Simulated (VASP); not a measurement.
Take MgSe (space group F-43m), without spin-orbit terms, in VASP with PAW potentials, and its band gap.  mBJ is a potential without an energy functional, so only the levels count.

Problem. One run gives 2.52 eV. Which level is it?
A) r2SCAN (starting cell)
B) HSE06 (PBE cell)
C) PBEsol (starting cell)
D) mBJ (TB09) (PBE cell)

Solution. C, PBEsol (starting cell).  The others give 3.92 (mBJ (TB09) (PBE cell)), 3.52 (HSE06 (PBE cell)), 3.34 (r2SCAN (starting cell)).

Only levels that ran to the end are used. Left out are those held back, those with too coarse a band path, GW runs whose mesh misses a band edge, hybrids' fits of cells that aren't cubic and levels without matching references; a question may draw on a part of the rest.

The structure comes from a computed database's MgSe entry (F-43m); how it stands against other phases isn't given here.
